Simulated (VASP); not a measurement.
These are SCAN meta-GGA, VASP's PBE PAW potentials (set 64) (plane waves; VASP 6.6.1) values and carry that method's errors.

VASP input:

File POSCAR:
```
VN
1
    0.0000000000     2.0883969894     2.0883969894
    2.0883969894     0.0000000000     2.0883969894
    2.0883969894     2.0883969894     0.0000000000
V N
1 1
Direct
  0.0000000000   0.0000000000   0.0000000000
  0.5000000000   0.5000000000   0.5000000000
```

### INCAR
```
SYSTEM = VN
PREC = Accurate
ENCUT = 520
EDIFF = 1E-7
NELM = 100
ALGO = Normal
LREAL = .FALSE.
LASPH = .TRUE.
ISMEAR = 1
SIGMA = 0.1
METAGGA = SCAN
LMIXTAU = .TRUE.
LMAXMIX = 4
LWAVE = .FALSE.
LCHARG = .FALSE.
ISIF = 2
```

File KPOINTS:
```
kpoints
0
gamma
  15 15 15
0 0 0
```

POTCAR, in this order: V_sv N (PBE.64 set). Program: vasp_std.

Output of the run:

OSZICAR:
```
       N       E                     dE             d eps       ncg     rms          rms(c)
DAV:   1     0.139896183803E+03    0.13990E+03   -0.10200E+04  3120   0.159E+03
DAV:   2    -0.312605461832E+02   -0.17116E+03   -0.16625E+03  3370   0.439E+02
DAV:   3    -0.394976578864E+02   -0.82371E+01   -0.80897E+01  3419   0.971E+01
DAV:   4    -0.396438381132E+02   -0.14618E+00   -0.14537E+00  3653   0.119E+01
DAV:   5    -0.396455021406E+02   -0.16640E-02   -0.16637E-02  3500   0.120E+00    0.311E+01
DAV:   6    -0.290568695319E+02    0.10589E+02   -0.41682E+01  4067   0.879E+01    0.105E+01
DAV:   7    -0.292590311590E+02   -0.20216E+00   -0.11978E+01  3762   0.449E+01    0.843E+00
DAV:   8    -0.290954021820E+02    0.16363E+00   -0.11090E+00  3413   0.135E+01    0.161E+00
DAV:   9    -0.290623453943E+02    0.33057E-01   -0.20434E-01  3190   0.573E+00    0.700E-01
DAV:  10    -0.290386938993E+02    0.23651E-01   -0.32037E-02  3130   0.294E+00    0.272E-01
DAV:  11    -0.290367076727E+02    0.19862E-02   -0.58238E-03  3165   0.105E+00    0.912E-02
DAV:  12    -0.290379868435E+02   -0.12792E-02   -0.13845E-03  3165   0.409E-01    0.466E-02
DAV:  13    -0.290380005558E+02   -0.13712E-04   -0.17633E-04  3125   0.165E-01    0.939E-03
DAV:  14    -0.290379860018E+02    0.14554E-04   -0.42381E-05  3125   0.862E-02    0.823E-03
DAV:  15    -0.290379825287E+02    0.34732E-05   -0.54548E-07  3560   0.992E-03    0.101E-02
DAV:  16    -0.290379782727E+02    0.42560E-05   -0.11865E-06  3392   0.139E-02    0.101E-02
DAV:  17    -0.290379732452E+02    0.50275E-05   -0.37162E-06  3120   0.310E-02    0.572E-03
DAV:  18    -0.290379744994E+02   -0.12542E-05   -0.12270E-07  1703   0.424E-03    0.340E-03
DAV:  19    -0.290379749884E+02   -0.48908E-06   -0.39094E-08  1560   0.253E-03    0.276E-03
DAV:  20    -0.290379754105E+02   -0.42209E-06   -0.12255E-08  1560   0.144E-03    0.127E-03
DAV:  21    -0.290379763509E+02   -0.94034E-06   -0.20206E-08  1560   0.172E-03    0.678E-05
DAV:  22    -0.290379764811E+02   -0.13020E-06   -0.31326E-09  1560   0.723E-04    0.686E-05
DAV:  23    -0.290379764805E+02    0.54479E-09   -0.17442E-10  1560   0.190E-04
   1 F= -.29037976E+02 E0= -.29037667E+02  d E =-.928770E-03
```

OUTCAR:
```
------------------------ aborting loop because EDIFF is reached ----------------------------------------
  FORCE on cell =-STRESS in cart. coord.  units (eV):
  Direction    XX          YY          ZZ          XY          YZ          ZX
  --------------------------------------------------------------------------------------
  Total       -1.9431452     -1.9431452     -1.9431452      0.0000000      0.0000000     -0.0000000
  in kB     -170.9018072   -170.9018072   -170.9018072      0.0000000      0.0000000     -0.0000000
  external PRESSURE =    -170.9018072 kB  Pullay stress =       0.0000000 kB
  volume of cell :       18.22
      direct lattice vectors                 reciprocal lattice vectors
     0.000000000  2.088396989  2.088396989    -0.239418081  0.239418081  0.239418081
     2.088396989  0.000000000  2.088396989     0.239418081 -0.239418081  0.239418081
     2.088396989  2.088396989  0.000000000     0.239418081  0.239418081 -0.239418081
 POSITION                                       TOTAL-FORCE (eV/Angst)
 -----------------------------------------------------------------------------------
      0.00000      0.00000      0.00000        -0.000000     -0.000000      0.000000
      2.08840      2.08840      2.08840         0.000000      0.000000     -0.000000
 -----------------------------------------------------------------------------------
    total drift:                                0.000000     -0.000000     -0.000000
  FREE ENERGIE OF THE ION-ELECTRON SYSTEM (eV)
  ---------------------------------------------------
  free  energy   TOTEN  =       -29.0379764805 eV

  energy  without entropy=      -29.0370477101  energy(sigma->0) =      -29.03766689
```
(Selected blocks of OUTCAR.)

The compound is VN in the rock salt structure, which distorts at low temperature. This cell is one point of a volume scan, at 1.06 of the reference volume. The run is not spin-polarised, so no magnetic state was tried. VASP warned that the highest band is occupied, so more bands are needed.
